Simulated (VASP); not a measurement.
VASP runs on Ag4SrSb2 (space group R-3m) share one base input (PBEsol GGA, plane waves, VASP's PBE PAW potentials (set 64)) and change the settings named in each case.

### KPOINTS
```
Automatic mesh
0
Gamma
4 4 4
0 0 0
```

**INCAR**
```
! general
SYSTEM =Sr(Ag2Sb)2
PREC   =Accurate
ENCUT  =300
LREAL  =.FALSE.
LASPH  =.TRUE.

! electronic loop
EDIFF  =1E-6
NELM   =100
ALGO   =Normal
LMAXMIX=4

! smearing
ISMEAR =0
SIGMA  =0.1

! functional
GGA    =PS

! ions
ISIF   =2

! output
LWAVE  =.FALSE.
LCHARG =.FALSE.
```

### POSCAR
```
Sr(Ag2Sb)2
8.8737320
  0.2677109248   0.1545629280   0.9510211713
 -0.2677109248   0.1545629280   0.9510211713
  0.0000000000  -0.3091259686   0.9510211713
Sr Ag Sb
1 4 2
Direct
  0.0000000000   0.0000000000   0.0000000000
  0.8571170000   0.8571170000   0.8571170000
  0.1428830000   0.1428830000   0.1428830000
  0.5641830000   0.5641830000   0.5641830000
  0.4358170000   0.4358170000   0.4358170000
  0.7452970000   0.7452970000   0.7452970000
  0.2547030000   0.2547030000   0.2547030000
```

POTCAR, in this order: Sr_sv Ag Sb (PBE.64 set). Program: vasp_std.

The input is changed, and against the base run the pressure decreases by 0.02 GPa; the largest force rises by 0.006 eV/Å. Which change was made?
A. GGA_COMPAT = .FALSE., LNONCOLLINEAR = .TRUE., LSORBIT = .TRUE., MAGMOM = 0.0 0.0 0.0 0.0 0.0 0.0 0.0 0.0 0.0 0.0 0.0 0.0 0.0 0.0 0.0 0.0 0.0 0.0 0.0 0.0 0.0, program vasp_ncl
B. KPOINTS 1×1×1 Γ-centred mesh
C. GGA removed, POTCAR Sr_sv Ag Sb (LDA.64 set)

A, GGA_COMPAT = .FALSE., LNONCOLLINEAR = .TRUE., LSORBIT = .TRUE., MAGMOM = 0.0 0.0 0.0 0.0 0.0 0.0 0.0 0.0 0.0 0.0 0.0 0.0 0.0 0.0 0.0 0.0 0.0 0.0 0.0 0.0 0.0, program vasp_ncl

At this cut-off the stress carries a Pulay error, which pulls relaxed volumes low.

The structure comes from a computed database's Ag4SrSb2 entry (R-3m); how it stands against other phases isn't given here. The cell was not relaxed at this level.
